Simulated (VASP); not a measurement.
## W₂C (relaxed from the CdI2 structure, space group P-3m1): computed properties

The numbers are results of r2SCAN meta-GGA, VASP's PBE PAW potentials (set 64) (plane waves; VASP), not measurements.

```
Quantity                                                                                                Result
----------------------------------  --------------------------------------------------------------------------
space group                                                                                        P-3m1 (164)
cell                                a = 3.055 Å, b = 3.055 Å, c = 4.655 Å, α = 90.00°, β = 90.00°, γ = 120.00°
volume per atom                                                                                 12.54 Å^3/atom
band gap (over mesh and band path)                                    none (metal, semimetal or under 0.01 eV)
band gap with spin-orbit coupling                                                              none (metallic)
density                                                                                            16.76 g/cm³
```

```
CELL_PARAMETERS angstrom
      3.05475     0.00000     0.00000
     -1.52737     2.64549     0.00000
      0.00000     0.00000     4.65452
ATOMIC_POSITIONS crystal
  C  0.00000 0.00000 0.00000
  W  0.33333 0.66667 0.25414
  W  0.66667 0.33333 0.74586
```

Unless said otherwise, spin-orbit coupling is left out, though it shifts the bands of the heavy elements here.

The structure was generated: W2C was put into the CdI2 type (P-3m1), which need not be its known phase. It was relaxed first, which changed the volume by -12 %. Symmetry was kept, so distortions that lower it aren't found.
